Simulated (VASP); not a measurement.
VASP runs on MnO (rock salt, AFM-II order) share one base input (PBE GGA, plane waves, VASP's PBE PAW potentials (set 64)) and change the settings named in each case.

File KPOINTS:
```
Automatic
0
Gamma
  7 7 7
0 0 0
```

**INCAR**
```
SYSTEM = MnO
PREC = Accurate
ENCUT = 700
EDIFF = 1E-7
NELM = 100
ALGO = Normal
LREAL = .FALSE.
LASPH = .TRUE.
ISMEAR = 0
SIGMA = 0.05
GGA = PE
LMAXMIX = 4
ISPIN = 2
MAGMOM = 5.0 -5.0 0.0 0.0
LORBIT = 10
LWAVE = .FALSE.
LCHARG = .FALSE.
ISIF = 2
```

POSCAR:
```
MnO
1
    4.4400000000     2.2200000000     2.2200000000
    2.2200000000     4.4400000000     2.2200000000
    2.2200000000     2.2200000000     4.4400000000
Mn O
2 2
Direct
  0.0000000000   0.0000000000   0.0000000000
  0.5000000000   0.5000000000   0.5000000000
  0.2500000000   0.2500000000   0.2500000000
  0.7500000000   0.7500000000   0.7500000000
```

POTCAR, in this order: Mn_pv O (PBE.64 set). Program: vasp_std.

| change | P (GPa) | electronic steps |
|---|---|---|
| base run | -0.17 | 16 |
| LOPTICS = .TRUE., NBANDS = 20, NEDOS = 601 | -0.16 | 17 |
| LOPTICS = .TRUE., NBANDS = 21, NEDOS = 601 | -0.16 | 15 |
| LOPTICS = .TRUE., NBANDS = 23, NEDOS = 601 | -0.17 | 16 |
| LOPTICS = .TRUE., NBANDS = 27, NEDOS = 601 | -0.18 | 16 |
| LOPTICS = .TRUE., NBANDS = 35, NEDOS = 601 | -0.19 | 16 |
| LOPTICS = .TRUE., NBANDS = 51, NEDOS = 601 | -0.17 | 16 |

The compound is MnO in the rock salt, AFM-II order structure. The cell was not relaxed at this level. Extra empty bands don't enter the PBE ground-state pressure of an insulator, so the small differences in P between the rows are numerical scatter, not an effect of NBANDS or LOPTICS. The bands matter for the optical spectra, which aren't shown here.
